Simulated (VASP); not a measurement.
These are TPSS meta-GGA, VASP's PBE PAW potentials (set 64) (plane waves; VASP) values and carry that method's errors.

VASP input:

POSCAR:
```
MnAs
1
    1.8158130868    -3.1450800592     0.0000000000
    1.8158130868     3.1450800592     0.0000000000
   -0.0000000000    -0.0000000000     5.4958636380
Mn As
2 2
Direct
  0.0000000000   0.0000000000   0.5000000000
  0.0000000000   0.0000000000   0.0000000000
  0.3333330000   0.6666670000   0.2500000000
  0.6666670000   0.3333330000   0.7500000000
```

**INCAR**
```
SIGMA = 0.1   # width (eV)
LWAVE = .False.
NSW = 60   # most ionic steps
LORBIT = 10
LREAL = .False.
ISMEAR = 1   # Methfessel-Paxton
ENCUT = 520   # plane-wave cut-off (eV)
METAGGA = TPSS
IBRION = 2
EDIFF = 1E-6
ISPIN = 2   # spin-polarised
LMIXTAU = .True.
LMAXMIX = 4   # l cut-off of mixed one-centre charges
LCHARG = .False.
LASPH = .True.   # aspherical one-centre terms
PREC = Accurate
ISIF = 3   # ions, shape and volume
MAGMOM = 2*3.0 2*-0.1
NELM = 100
ALGO = Normal   # blocked Davidson
SYSTEM = MnAs
EDIFFG = -0.02   # ionic stop
```

File KPOINTS:
```
Automatic mesh
0
Gamma
9 9 5
0 0 0
```

POTCAR, in this order: Mn_pv As (PBE.64 set). Program: vasp_std.

Output

**OUTCAR**
```
 ion  position               nearest neighbor table
   1  0.000  0.000  0.500-   3 2.51   4 2.51   4 2.51   3 2.51   4 2.51   3 2.51   2 2.75   2 2.75
  LATTYP: Found a hexagonal cell.
 ALAT       =     3.6316257716
 C/A-ratio  =     1.5133342430
 Subroutine PRICEL returns:
 Original cell was already a primitive cell.
 Subroutine GETGRP returns: Found 24 space group operations
The static configuration has the point symmetry D_3d.
 The point group associated with its full space group is D_6h.
The dynamic configuration has the point symmetry D_3d.
The overall configuration has the point symmetry D_3d.
 Subroutine INISYM returns: Found 24 space group operations
 Subroutine IBZKPT returns following result:
 Found     36 irreducible k-points:

 Following reciprocal coordinates:
            Coordinates               Weight
  0.000000  0.000000  0.000000      1.000000
  0.111111  0.000000  0.000000      6.000000
  0.222222  0.000000  0.000000      6.000000
  0.333333 -0.000000  0.000000      6.000000
  0.444444  0.000000  0.000000      6.000000
  0.111111  0.111111  0.000000      6.000000
  0.222222  0.111111  0.000000     12.000000
...
```

### OSZICAR
```
       N       E                     dE             d eps       ncg     rms          rms(c)
DAV:   1     0.371406125157E+03    0.37141E+03   -0.21994E+04  3616   0.182E+03
DAV:   2    -0.135869015199E+02   -0.38499E+03   -0.37122E+03  3648   0.517E+02
DAV:   3    -0.410226821067E+02   -0.27436E+02   -0.26389E+02  4742   0.153E+02
DAV:   4    -0.418111478388E+02   -0.78847E+00   -0.78452E+00  4113   0.247E+01
DAV:   5    -0.418260684772E+02   -0.14921E-01   -0.14905E-01  4443   0.379E+00    0.146E+01
DAV:   6    -0.684702883001E+02   -0.26644E+02   -0.89506E+01  3605   0.118E+02    0.647E+00
DAV:   7    -0.602302233254E+02    0.82401E+01   -0.15166E+01  3853   0.349E+01    0.947E+00
DAV:   8    -0.594686268779E+02    0.76160E+00   -0.36288E+00  3748   0.238E+01    0.344E+00
DAV:   9    -0.594915982051E+02   -0.22971E-01   -0.21997E-01  3737   0.407E+00    0.204E+00
DAV:  10    -0.594780656158E+02    0.13533E-01   -0.71999E-02  3901   0.297E+00    0.959E-01
DAV:  11    -0.594854484386E+02   -0.73828E-02   -0.19617E-02  3854   0.152E+00    0.430E-01
DAV:  12    -0.594841627095E+02    0.12857E-02   -0.78849E-03  3824   0.862E-01    0.179E-01
DAV:  13    -0.594840149945E+02    0.14772E-03   -0.96539E-04  3833   0.324E-01    0.653E-02
DAV:  14    -0.594840505571E+02   -0.35563E-04   -0.28059E-04  3769   0.161E-01    0.478E-02
DAV:  15    -0.594840470759E+02    0.34812E-05   -0.89717E-05  3817   0.101E-01    0.401E-02
DAV:  16    -0.594840332802E+02    0.13796E-04   -0.18065E-05  3989   0.464E-02    0.173E-02
DAV:  17    -0.594840267984E+02    0.64818E-05   -0.10195E-05  3760   0.330E-02    0.385E-03
DAV:  18    -0.594840256687E+02    0.11297E-05   -0.11193E-06  2090   0.926E-03    0.340E-03
DAV:  19    -0.594840257901E+02   -0.12140E-06   -0.31943E-07  1833   0.618E-03
   1 F= -.59484026E+02 E0= -.59483784E+02  d E =-.594840E+02  mag=     5.7241
```

**OUTCAR**
```
------------------------ aborting loop because EDIFF is reached ----------------------------------------
  FORCE on cell =-STRESS in cart. coord.  units (eV):
  Direction    XX          YY          ZZ          XY          YZ          ZX
  --------------------------------------------------------------------------------------
  Total        0.0553393      0.0553393     -0.0738588      0.0000000      0.0000000      0.0000000
  in kB        1.4124570      1.4124566     -1.8851417      0.0000000      0.0000000      0.0000000
  external PRESSURE =       0.3132573 kB  Pullay stress =       0.0000000 kB
  volume of cell :       62.77
      direct lattice vectors                 reciprocal lattice vectors
     1.815813087 -3.145080059  0.000000000     0.275358738 -0.158978465  0.000000000
     1.815813087  3.145080059  0.000000000     0.275358738  0.158978465  0.000000000
     0.000000000  0.000000000  5.495863638     0.000000000  0.000000000  0.181955024
 POSITION                                       TOTAL-FORCE (eV/Angst)
 -----------------------------------------------------------------------------------
      0.00000      0.00000      2.74793        -0.000000     -0.000000      0.000000
      0.00000      0.00000      0.00000        -0.000000     -0.000000      0.000000
      1.81581      1.04836      1.37397         0.000000      0.000000      0.000000
      1.81581     -1.04836      4.12190        -0.000000     -0.000000      0.000000
 -----------------------------------------------------------------------------------
    total drift:                                0.000000      0.000000      0.000000
  FREE ENERGIE OF THE ION-ELECTRON SYSTEM (eV)
  ---------------------------------------------------
  free  energy   TOTEN  =       -59.4840257901 eV

  energy  without entropy=      -59.4833012265  energy(sigma->0) =      -59.48378427

 total charge

# of ion       s       p       d       tot
------------------------------------------
    1        0.285   6.268   5.155  11.708
    2        0.285   6.268   5.155  11.708
    3        1.214   1.555   0.062   2.831
    4        1.214   1.555   0.062   2.831
--------------------------------------------------
tot          2.999  15.646  10.432  29.078

 magnetization (x)

# of ion       s       p       d       tot
------------------------------------------
    1        0.024   0.024   2.909   2.957
    2        0.024   0.024   2.909   2.957
    3        0.001  -0.139   0.007  -0.132
    4        0.001  -0.139   0.007  -0.132
--------------------------------------------------
tot          0.049  -0.230   5.832   5.651

 reached required accuracy - stopping structural energy minimisation
```
(Selected blocks of OUTCAR.)

The compound is MnAs in the NiAs type structure. It was relaxed first, which changed the volume by -8 %. The start is the result of an earlier pass.
